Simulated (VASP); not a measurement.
# BaSO4 (I4_1/a) in VASP: a series of runs

BaSO4 is run at these levels: PBEsol; tasks: single point.

Everything below comes from runs of VASP 6.6.1. Logs are shortened: lines on timing, memory, paths and dates and some standing lists are left out, and cuts for length are marked.

## 1. The cell of the first run

Symmetry: I4_1/a, No. 88, tetragonal system. The conventional cell has a = 5.113 Å, b = 5.113 Å, c = 13.016 Å, α = 90.00°, β = 90.00°, γ = 90.00°. Within 3.7 Å of Ba (site symmetry -4) lie 12 O at 2.77 to 3.12 Å and 4 S at 3.62 Å. S (site symmetry -4) has 4 O at 1.49 Å within 2.0 Å. Within 2.0 Å of O (site symmetry 1) lie 1 S at 1.49 Å.

## 2. Single point, PBEsol

Contents of INCAR:

```
PREC = Accurate
ENCUT = 520
EDIFF = 1E-6
ISMEAR = 0
SIGMA = 0.1
LREAL = False
LASPH = True
NELM = 60
ALGO = Normal
ISIF = 2
LWAVE = False
LCHARG = False
GGA = PS
NBANDS = 52
```

Contents of KPOINTS:

```
Automatic mesh
0
Gamma
  4 4 4
```

Contents of POSCAR:

```
BaSO4
1.0
   -2.5566373189      2.5566373189      6.5078547474
    2.5566373189     -2.5566373189      6.5078547474
    2.5566373189      2.5566373189     -6.5078547474
Ba S O
2 2 8
Direct
    0.2500000000      0.7500000000      0.5000000000
    0.5000000000      0.5000000000      0.0000000000
    0.7500000000      0.2500000000      0.5000000000
    0.0000000000      0.0000000000      0.0000000000
    0.5745291318      0.3419855854      0.2884100203
    0.0919855854      0.3035755651      0.2674564536
    0.0535755651      0.2861191115      0.7115899797
    1.0361191115      0.8245291318      0.7325435464
    0.1754708682      0.9080144146      0.2115899797
    0.6580144146      0.9464244349      0.2325435464
    0.6964244349     -0.0361191115      0.7884100203
    0.7138808885      0.4254708682      0.7674564536
```

Potentials or basis: VASP PAW PBE potentials, release 64 (Ba_sv, S, O).

Command:

```bash
$ cat potpaw_PBE.64/Ba_sv/POTCAR potpaw_PBE.64/S/POTCAR potpaw_PBE.64/O/POTCAR > POTCAR
$ mpirun -np 1 vasp_std > vasp.out
```

OUTCAR:

```text
PREC = Accurate
   ENCUT = 520
   EDIFF = 1E-6
   ISMEAR = 0
   LREAL = False
   LASPH = True
   NELM = 60
   ISIF = 2
   GGA = PS

 ion  position               nearest neighbor table
   1  0.250  0.750  0.500-   9 2.77   6 2.77   8 2.77  11 2.77   5 2.88   7 2.88  12 2.88  10 2.88
                            12 3.12   7 3.12   5 3.12  10 3.12   3 3.62   3 3.62   3 3.62   3 3.62
   2  0.500  0.500  0.000-   5 2.77  10 2.77   7 2.77  12 2.77   9 2.88   8 2.88  11 2.88   6 2.88
                             8 3.12  11 3.12   9 3.12   6 3.12   4 3.62   4 3.62   4 3.62   4 3.62
   3  0.750  0.250  0.500-  12 1.49   7 1.49  10 1.49   5 1.49   1 3.62   1 3.62   1 3.62   1 3.62

   4  0.000  0.000  0.000-   8 1.49  11 1.49   6 1.49   9 1.49   2 3.62   2 3.62   2 3.62   2 3.62

   5  0.575  0.342  0.288-   3 1.49   2 2.77   1 2.88   1 3.12
   6  0.092  0.304  0.267-   4 1.49   1 2.77   2 2.88   2 3.12
   7  0.054  0.286  0.712-   3 1.49   2 2.77   1 2.88   1 3.12
   8  0.036  0.825  0.733-   4 1.49   1 2.77   2 2.88   2 3.12
   9  0.175  0.908  0.212-   4 1.49   1 2.77   2 2.88   2 3.12
  10  0.658  0.946  0.233-   3 1.49   2 2.77   1 2.88   1 3.12
  11  0.696  0.964  0.788-   4 1.49   1 2.77   2 2.88   2 3.12
  12  0.714  0.425  0.767-   3 1.49   2 2.77   1 2.88   1 3.12

  LATTYP: Found a body centered tetragonal cell.
 ALAT       =     5.1132746378
 C/A-ratio  =     2.5454743617

  Lattice vectors:

 A1 = (  -2.5566373189,   2.5566373189,   6.5078547474)
 A2 = (   2.5566373189,  -2.5566373189,   6.5078547474)
 A3 = (   2.5566373189,   2.5566373189,  -6.5078547474)

Analysis of symmetry for initial positions (statically):
=====================================================================
 Subroutine PRICEL returns:
 Original cell was already a primitive cell.

 Routine SETGRP: Setting up the symmetry group for a
 body centered tetragonal supercell.

 Subroutine GETGRP returns: Found  8 space group operations
 (whereof  4 operations were pure point group operations)
 out of a pool of 16 trial point group operations.

The static configuration has the point symmetry S_4 .
 The point group associated with its full space group is C_4h.

Analysis of symmetry for dynamics (positions and initial velocities):
=====================================================================
 Subroutine PRICEL returns:
 Original cell was already a primitive cell.

 Routine SETGRP: Setting up the symmetry group for a
 body centered tetragonal supercell.

 Subroutine GETGRP returns: Found  8 space group operations
 (whereof  4 operations were pure point group operations)
 out of a pool of 16 trial point group operations.

The dynamic configuration has the point symmetry S_4 .
 The point group associated with its full space group is C_4h.

 Subroutine INISYM returns: Found  8 space group operations
 (whereof  4 operations are pure point group operations),
 and found     1 'primitive' translations

----------------------------------------------------------------------------------------

                                     Primitive cell

  volume of cell :     170.1516

  direct lattice vectors                    reciprocal lattice vectors
    -2.556637319  2.556637319  6.507854747     0.000000000  0.195569390  0.076830234
     2.556637319 -2.556637319  6.507854747     0.195569390  0.000000000  0.076830234
     2.556637319  2.556637319 -6.507854747     0.195569390  0.195569390  0.000000000

  length of vectors
     7.444794300  7.444794300  7.444794300     0.210119659  0.210119659  0.276576883

  position of ions in fractional coordinates (direct lattice)
     0.250000000  0.750000000  0.500000000
     0.500000000  0.500000000  0.000000000
     0.750000000  0.250000000  0.500000000
     0.000000000  0.000000000  0.000000000
     0.574529132  0.341985585  0.288410020
     0.091985585  0.303575565  0.267456454
     0.053575565  0.286119111  0.711589980
     0.036119111  0.824529132  0.732543546
     0.175470868  0.908014415  0.211589980
     0.658014415  0.946424435  0.232543546
     0.696424435  0.963880889  0.788410020
     0.713880889  0.425470868  0.767456454

  ion indices of the primitive-cell ions
   primitive index   ion index
                 1           1
                 2           2
                 3           3
                 4           4
                 5           5
                 6           6
                 7           7
                 8           8
                 9           9
                10          10
                11          11
                12          12

----------------------------------------------------------------------------------------

 KPOINTS: Automatic mesh

Automatic generation of k-mesh.
 Grid dimensions read from file:
 generate k-points for:    4    4    4

 Generating k-lattice:

  Cartesian coordinates                     Fractional coordinates (reciprocal lattice)
[... 43 lines left out ...]
   ISPIN  =      1    spin polarized calculation?
   LNONCOLLINEAR =      F non collinear calculations
   LSORBIT =      F    spin-orbit coupling
   LASPH  =      T    aspherical Exc in radial PAW
   ENCUT  =  520.0 eV  38.22 Ry    6.18 a.u.  13.84 13.84 13.84*2*pi/ulx,y,z
   NELM   =     60;   NELMIN=  2; NELMDL= -5     # of ELM steps
   EDIFF  = 0.1E-05   stopping-criterion for ELM
   LREAL  =      F    real-space projection
   EDIFFG = 0.1E-04   stopping-criterion for IOM
   NSW    =      0    number of steps for IOM
   IBRION =     -1    ionic relax: 0-MD 1-quasi-New 2-CG
   NFREE  =      0    steps in history (QN), initial steepest desc. (CG)
   ISIF   =      2    stress and relaxation
   ISYM   =      2    0-nonsym 1-usesym 2-fastsym
   POTIM  = 0.5000    time-step for ionic-motion
   TEBEG  =    0.0;   TEEND  =   0.0 temperature during run
   PSTRESS=    0.0 pullay stress
   NELECT =      80.0000    total number of electrons
   NUPDOWN=      -1.0000    fix difference up-down
   EMIN   =  10.00;   EMAX   =-10.00  energy-range for DOS
   EFERMI =   0.00;   METHOD = LEGACY
   ISMEAR =     0;   SIGMA  =   0.10  broadening in eV -4-tet -1-fermi 0-gaus
   EFERMI_NEDOS =   21; number of points for ismear=-14 and -15
   IALGO  =     38    algorithm
   IMIX   =      4    mixing-type and parameters
     AMIX     =   0.40;   BMIX     =  1.00
     AMIX_MAG =   1.60;   BMIX_MAG =  1.00
  volume/ion in A,a.u.               =      14.18        95.69
  Fermi-wavevector in a.u.,A,eV,Ry     =   1.272993  2.405609 22.048405  1.620512
  Thomas-Fermi vector in A             =   2.405841
   LORBIT       =      0    0 simple, 1 ext, 2 COOP (PROOUT), +10 PAW based schemes
   GGA     = PS    functional components
   LHFCALC =     F    Hartree Fock is set to
   AEXX    =    0.0000 exact exchange contribution
   IVDW    =     0    specifies the selected vdW correction
   LEPSILON=     F    determine dielectric tensor
   LRPA    =     F    only Hartree local field effects (RPA)
 non-spin polarized calculation
 Gauss-broadening in eV      SIGMA  =   0.10
  energy-cutoff  :      520.00
  volume of cell :      170.15
 maximum number of plane-waves:      4612
   NGX = 27   NGY = 27   NGZ = 27

 number of electron      79.9999997 magnetization

 Free energy of the ion-electron system (eV)
  ---------------------------------------------------
  ext. energy  EPLUGINS =         0.00000000
  ---------------------------------------------------
  free energy    TOTEN  =       -82.11205660 eV

  energy without entropy =      -82.11205660  energy(sigma->0) =      -82.11205660

 E-fermi :   2.0593     XC(G=0): -10.0761

 val. band max:        1.5919835937   @ k =   0.0000   0.0000   0.0000
 cond. band min:       7.5219166938   @ k =   0.0000   0.0000   0.0000
 fundamental gap:      5.9299331001
 Fermi energy:         2.0593210872

 k-point     1 :       0.0000    0.0000    0.0000
  band No.  band energies     occupation
      1     -23.3916      2.00000
      2     -23.2420      2.00000
      3     -21.2622      2.00000
      4     -21.2250      2.00000
      5     -17.0741      2.00000
      6     -17.0741      2.00000
[... 759 lines left out ...]
     51      10.3539      0.00000
     52      10.3553      0.00000

------------------------ aborting loop because EDIFF is reached ----------------------------------------

  FORCE on cell =-STRESS in cart. coord.  units (eV):
  Direction    XX          YY          ZZ          XY          YZ          ZX
  --------------------------------------------------------------------------------------
  -------------------------------------------------------------------------------------
  Total       -0.0416336     -0.0416336      0.3486634     -0.0000000      0.0000000      0.0000000
  in kB       -0.3920294     -0.3920294      3.2830756     -0.0000003      0.0000000      0.0000000
  external PRESSURE =       0.8330056 kB  Pullay stress =       0.0000000 kB

 VOLUME and BASIS-vectors are now :
 -----------------------------------------------------------------------------
  energy-cutoff  :      520.00
  volume of cell :      170.15
      direct lattice vectors                 reciprocal lattice vectors
    -2.556637319  2.556637319  6.507854747     0.000000000  0.195569390  0.076830234
     2.556637319 -2.556637319  6.507854747     0.195569390  0.000000000  0.076830234
     2.556637319  2.556637319 -6.507854747     0.195569390  0.195569390  0.000000000

 POSITION                                       TOTAL-FORCE (eV/Angst)
 -----------------------------------------------------------------------------------
      2.55664      0.00000      3.25393         0.000000     -0.000000     -0.000000
      0.00000      0.00000      6.50785         0.000000     -0.000000     -0.000000
      0.00000      2.55664      3.25393         0.000000     -0.000000     -0.000000
      0.00000      0.00000      0.00000         0.000000     -0.000000     -0.000000
      0.14283      1.33189      4.08761        -0.028104      0.132288     -0.074766
      1.22475      0.14283      0.83369        -0.132288     -0.028104     -0.074766
      2.41381      1.22475     -2.42024         0.028104     -0.132288     -0.074766
      3.88853     -0.14283      0.83369         0.132288      0.028104     -0.074766
      2.41381     -1.33189      5.67417         0.028104     -0.132288      0.074766
      1.33189     -0.14283      8.92810         0.132288      0.028104      0.074766
      2.69947      1.33189      5.67417        -0.028104      0.132288      0.074766
      1.22475      2.69947      2.42024        -0.132288     -0.028104      0.074766
 -----------------------------------------------------------------------------------
    total drift:                                0.000000      0.000000      0.000000

  FREE ENERGIE OF THE ION-ELECTRON SYSTEM (eV)
  ---------------------------------------------------
  free  energy   TOTEN  =       -82.1120566046 eV

  energy  without entropy=      -82.1120566046  energy(sigma->0) =      -82.11205660
```

Wall time 8.5 min (1 thread of Intel Xeon 8259CL, shared host); peak memory 0.47 GiB.

Results:

* Free energy: -82.1121 eV
* Pressure: 0.1 GPa
* Largest force: 0.155 eV/Å
* Band gap on the k mesh: 5.93 eV

Forces in eV/Å, atoms in the order of the input:
```
Ba   0.000  0.000  0.000
Ba   0.000  0.000  0.000
S    0.000  0.000  0.000
S    0.000  0.000  0.000
O   -0.028  0.132 -0.075
O   -0.132 -0.028 -0.075
O    0.028 -0.132 -0.075
O    0.132  0.028 -0.075
O    0.028 -0.132  0.075
O    0.132  0.028  0.075
O   -0.028  0.132  0.075
O   -0.132 -0.028  0.075
```

Caveat: the PAW data sets were made with another functional, which shifts forces and pressure a little; spin-orbit coupling is left out, which moves the levels of the heavy elements. A k mesh can miss the band edges.

## 3. Single point, PBEsol

This run uses another cell than the first one, of 17.53 Å³/atom.

Contents of INCAR:

```
PREC = Accurate ; ENCUT = 520
EDIFF = 1E-7 ; ISMEAR = 0
SIGMA = 0.1 ; LREAL = False
LASPH = True ; NELM = 60
ALGO = Normal ; ISIF = 2
LWAVE = False ; LCHARG = False
GGA = PS ; NBANDS = 52
```

KPOINTS is that of step 2.

Contents of POSCAR:

```
BaSO4
1.0
   -2.8944140768      2.8944140768      6.2790053949
    2.8944140768     -2.8944140768      6.2790053949
    2.8944140768      2.8944140768     -6.2790053949
Ba S O
2 2 8
Direct
    0.2500000000      0.7500000000      0.5000000000
    0.5000000000      0.5000000000      0.0000000000
    0.7500000000      0.2500000000      0.5000000000
    0.0000000000      0.0000000000      0.0000000000
    0.5942000000      0.4863000000      0.4093000000
    0.2363000000      0.3270000000      0.3921000000
    0.0770000000      0.1849000000      0.5907000000
    0.9349000000      0.8442000000      0.6079000000
    0.1558000000      0.7637000000      0.0907000000
    0.5137000000      0.9230000000      0.1079000000
    0.6730000000      0.0651000000      0.9093000000
    0.8151000000      0.4058000000      0.8921000000
```

Potentials or basis: VASP PAW PBE potentials, release 64 (Ba_sv, S, O).

Command:

```bash
$ cat potpaw_PBE.64/Ba_sv/POTCAR potpaw_PBE.64/S/POTCAR potpaw_PBE.64/O/POTCAR > POTCAR
$ mpirun -np 1 vasp_std > vasp.out
```

Wall time 9.3 min (1 thread of Intel Xeon 8259CL, shared host); peak memory 0.49 GiB.

The run converged. Its results:

- Free energy: -63.8822 eV
- Pressure: -21.1 GPa
- Largest force: 5.299 eV/Å
- Band gap on the k mesh: 0.37 eV (least direct gap 0.43 eV)

Forces in eV/Å, atoms in the order of the input:
```
Ba   0.000  0.000  0.000
Ba   0.000  0.000  0.000
S    0.000  0.000  0.000
S    0.000  0.000  0.000
O   -2.382  3.748 -2.892
O   -3.748 -2.382 -2.892
O    2.382 -3.748 -2.892
O    3.748  2.382 -2.892
O    2.382 -3.748  2.892
O    3.748  2.382  2.892
O   -2.382  3.748  2.892
O   -3.748 -2.382  2.892
```

Stress tensor (GPa, compression positive):
```
-23.15   0.00   0.00
  0.00 -23.15   0.00
  0.00   0.00 -17.02
```

Levels at points of the mesh, in eV from the valence-band top:
| k point | band 37 | band 38 | band 39 | band 40 | band 41 | band 42 | band 43 | band 44 |
| --- | --- | --- | --- | --- | --- | --- | --- | --- |
| (0.00, 0.00, 0.00) | -0.33 | -0.23 | 0.00 | 0.00 | 0.44 | 0.72 | 2.74 | 2.95 |
| (0.50, 0.00, 0.00) | -0.37 | -0.19 | -0.10 | -0.07 | 0.37 | 0.84 | 2.69 | 2.91 |
| (0.50, 0.50, 0.00) | -0.20 | -0.20 | -0.07 | -0.07 | 0.59 | 0.59 | 2.90 | 2.90 |
| (0.50, 0.50, 0.50) | -0.19 | -0.19 | -0.04 | -0.04 | 0.79 | 0.79 | 2.84 | 2.84 |

Caveat: the cell stands under tension; the PAW data sets were made with another functional, which shifts forces and pressure a little; spin-orbit coupling is left out, which moves the levels of the heavy elements. A k mesh can miss the band edges.

## 4. Single point, PBEsol

Contents of INCAR:

```
SYSTEM = BaSO4
PREC     = Accurate       ! precision mode
ENCUT    = 520            ! plane-wave cutoff, eV
EDIFF    = 1E-6           ! SCF threshold, eV
ISMEAR   = 0              ! smearing method
SIGMA    = 0.1            ! smearing width, eV
LREAL    = .FALSE.        ! projectors in reciprocal space
LASPH    = .TRUE.         ! aspherical terms in the spheres
NELM     = 100            ! most SCF steps
ALGO     = Normal         ! electronic algorithm
ISIF     = 2              ! what is computed and relaxed
LWAVE    = .FALSE.        ! write WAVECAR
LCHARG   = .TRUE.         ! write CHGCAR
GGA      = PS             ! functional
LELF     = .TRUE.         ! ELF
LVHAR    = .TRUE.       
NBANDS   = 52             ! bands
```

Contents of KPOINTS:

```
Automatic mesh
0
G
  6 6 6
  0 0 0
```

Contents of POSCAR:

```
BaSO4
1.0
   -2.5566373189      2.5566373189      6.5078547474
    2.5566373189     -2.5566373189      6.5078547474
    2.5566373189      2.5566373189     -6.5078547474
Ba S O
2 2 8
Direct
    0.2500000000      0.7500000000      0.5000000000
    0.5000000000      0.5000000000      0.0000000000
    0.7500000000      0.2500000000      0.5000000000
    0.0000000000      0.0000000000      0.0000000000
    0.5745291318      0.3419855854      0.2884100203
    0.0919855854      0.3035755651      0.2674564536
    0.0535755651      0.2861191115      0.7115899797
    0.0361191115      0.8245291318      0.7325435464
    0.1754708682      0.9080144146      0.2115899797
    0.6580144146      0.9464244349      0.2325435464
    0.6964244349      0.9638808885      0.7884100203
    0.7138808885      0.4254708682      0.7674564536
```

Command:

```bash
$ cat potpaw_PBE.64/Ba_sv/POTCAR potpaw_PBE.64/S/POTCAR potpaw_PBE.64/O/POTCAR > POTCAR
$ mpirun -np 1 vasp_std > vasp.out
```

Wall time 22 min (1 thread of Intel Xeon 8259CL, shared host); peak memory 0.59 GiB.

Results (log left out):

```
Free energy            : -82.1122 eV
Pressure               : 0.1 GPa
Largest force          : 0.154 eV/Å
Band gap on the k mesh : 5.93 eV
```

Forces in eV/Å, atoms in the order of the input:
```
Ba   0.000  0.000  0.000
Ba   0.000  0.000  0.000
S    0.000  0.000  0.000
S    0.000  0.000  0.000
O   -0.028  0.132 -0.075
O   -0.132 -0.028 -0.075
O    0.028 -0.132 -0.075
O    0.132  0.028 -0.075
O    0.028 -0.132  0.075
O    0.132  0.028  0.075
O   -0.028  0.132  0.075
O   -0.132 -0.028  0.075
```

Stress tensor (GPa, compression positive):
```
-0.04  0.00  0.00
 0.00 -0.04  0.00
 0.00  0.00  0.33
```

Levels at points of the mesh, in eV from the valence-band top:
| k point | band 38 | band 39 | band 40 | band 41 | band 42 | band 43 |
| --- | --- | --- | --- | --- | --- | --- |
| (0.00, 0.00, 0.00) | -0.24 | -0.24 | 0.00 | 5.93 | 6.26 | 6.55 |
| (0.50, 0.00, 0.00) | -0.43 | -0.13 | -0.08 | 6.32 | 6.55 | 7.09 |
| (0.50, 0.50, 0.00) | -0.66 | -0.47 | -0.47 | 6.63 | 6.63 | 7.21 |
| (0.50, 0.50, 0.50) | -0.36 | -0.16 | -0.16 | 6.05 | 6.05 | 6.51 |

Caveat: the PAW data sets were made with another functional, which shifts forces and pressure a little; spin-orbit coupling is left out, which moves the levels of the heavy elements.

## 5. The runs side by side

```csv
cell,k mesh,gap on the mesh (eV),pressure (GPa),largest force (eV/Å)
"a = 7.445 Å, angles 139.8, 139.8, 58.1°, 12 atoms, atomic positions A",4 × 4 × 4,5.93,0.1,0.15
"a = 7.495 Å, angles 134.6, 134.6, 66.2°, 12 atoms, atomic positions B",4 × 4 × 4,0.37,-21.1,5.30
"a = 7.445 Å, angles 139.8, 139.8, 58.1°, 12 atoms, atomic positions A",6 × 6 × 6,5.93,0.1,0.15
```

Alike in all rows: task single point; level PBEsol; potentials or basis VASP PAW PBE potentials, release 64 (Ba_sv, S, O); no spin polarisation; cutoff (eV) 520; smearing gaussian 0.1 eV.

Caveats: the PAW data sets were made with another functional, which shifts forces and pressure a little; spin-orbit coupling is left out, which moves the levels of the heavy elements; the cell stands under tension (at least some runs).

Total energies depend on the potentials used, so only differences within one code and one set of settings carry meaning.
